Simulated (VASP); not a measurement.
These are rev-vdW-DF2, VASP's PBE PAW potentials (set 64) (plane waves; VASP 6.6.1) values and carry that method's errors.

Input for VASP

### INCAR
```
! general
SYSTEM  =HfC
PREC    =Accurate
ENCUT   =520
LREAL   =.False.   ! projection in real space or not
LASPH   =.True.

! electronic loop
EDIFF   =1E-6   ! SCF stop (eV)
NELM    =100   ! most electronic steps
ALGO    =Normal   ! blocked Davidson
LMAXMIX =6   ! l cut-off of mixed one-centre charges

! smearing
ISMEAR  =1
SIGMA   =0.1

! functional
GGA     =MK
LUSE_VDW=.True.
AGGAC   =0.0
PARAM1  =0.1234568
PARAM2  =0.7114
ZAB_VDW =-1.8867

! ions
IBRION  =2   ! conjugate gradients
NSW     =60
ISIF    =3   ! ions, shape and volume
EDIFFG  =-0.01   ! ionic stop

! output
LWAVE   =.False.
LCHARG  =.False.
```

File POSCAR:
```
HfC
1
    0.0000000000     2.3200000000     2.3200000000
    2.3200000000     0.0000000000     2.3200000000
    2.3200000000     2.3200000000     0.0000000000
Hf C
1 1
Direct
  0.0000000000   0.0000000000   0.0000000000
  0.5000000000   0.5000000000   0.5000000000
```

File KPOINTS:
```
Regular mesh
0
gamma
  12 12 12
```

POTCAR, in this order: Hf_pv C (PBE.64 set). Program: vasp_std.

Problem. What will the output report for the number of irreducible k-points (NKPTS), largest plane-wave count, number of space-group operations, FFT grid (NGX, NGY, NGZ)?

Solution. 
| Property | Result |
|---|---|
| number of irreducible k-points (NKPTS) | 72 |
| largest plane-wave count | 692 |
| number of space-group operations | 48 |
| FFT grid (NGX, NGY, NGZ) | 24 × 24 × 24 |

The compound is HfC in the rock salt structure. This run relaxes it. Symmetry was kept, so distortions that lower it aren't found.
